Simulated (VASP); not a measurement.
A convergence study with VASP on TiN (rock salt): one setting is varied, all else stays as given below, so the limit is that of these other settings.

```
TiN
1.0
    0.00000     2.12000     2.12000
    2.12000     0.00000     2.12000
    2.12000     2.12000     0.00000
Ti N
1 1
Direct
  0.00000   0.00000   0.00000
  0.50000   0.50000   0.50000
```

Computed with LDA (Ceperley-Alder, Perdew-Zunger), VASP's LDA PAW potentials (set 64) (plane waves; VASP). The tightest run used: 700 eV cut-off, 21×21×21 Monkhorst-Pack mesh, first-order Methfessel-Paxton smearing of 0.10 eV, potentials Ti_sv N.

The settings run are 1×1×1 mesh; 2×2×2 mesh; 3×3×3 mesh; 4×4×4 mesh; 5×5×5 mesh; 6×6×6 mesh; 7×7×7 mesh; 8×8×8 mesh; 9×9×9 mesh; 10×10×10 mesh; 11×11×11 mesh; 12×12×12 mesh; 13×13×13 mesh; 14×14×14 mesh; 15×15×15 mesh; 16×16×16 mesh; 17×17×17 mesh; 18×18×18 mesh; 19×19×19 mesh; 20×20×20 mesh; 21×21×21 mesh. From which on does the stress (every component) stay within 0.5 GPa of the tightest run?

From 5×5×5 mesh on: it is off by 0.18 there and by no more than 0.5 in any finer run, while 4×4×4 mesh is off by 0.65.
```
setting        E (eV/atom)  pressure (GPa)  irreducible k-points  difference judged (GPa)
-------------  -----------  --------------  --------------------  -----------------------
1×1×1 mesh         -0.7726          134.33                     1                   147.58
2×2×2 mesh        -10.7094           -9.71                     2                     3.54
3×3×3 mesh        -10.7398          -10.92                     4                     2.33
4×4×4 mesh        -10.7980          -12.60                    10                     0.65
5×5×5 mesh        -10.8146          -13.07                    10                     0.18
6×6×6 mesh        -10.8305          -13.53                    28                     0.28
7×7×7 mesh        -10.8188          -13.24                    20                     0.01
8×8×8 mesh        -10.8212          -13.28                    60                     0.03
9×9×9 mesh        -10.8225          -13.30                    35                     0.04
10×10×10 mesh     -10.8188          -13.24                   110                     0.01
11×11×11 mesh     -10.8154          -13.15                    56                     0.10
12×12×12 mesh     -10.8188          -13.25                   182                     0.00
13×13×13 mesh     -10.8206          -13.29                    84                     0.04
14×14×14 mesh     -10.8202          -13.28                   280                     0.03
15×15×15 mesh     -10.8199          -13.26                   120                     0.01
16×16×16 mesh     -10.8202          -13.27                   408                     0.02
17×17×17 mesh     -10.8201          -13.27                   165                     0.02
18×18×18 mesh     -10.8197          -13.26                   570                     0.01
19×19×19 mesh     -10.8198          -13.27                   220                     0.02
20×20×20 mesh     -10.8197          -13.26                   770                     0.01
21×21×21 mesh     -10.8193          -13.25                   286                     0.00
```

VASP warned of too few bands at 3×3×3 mesh.

Left out are rungs that failed or repeat a setting and relaxations that didn't move; long series are thinned to 24 rows.

The compound is TiN in the rock salt structure. The cell was not relaxed at this level. The electron count is odd and the run is not spin-polarised, which forces a metal.
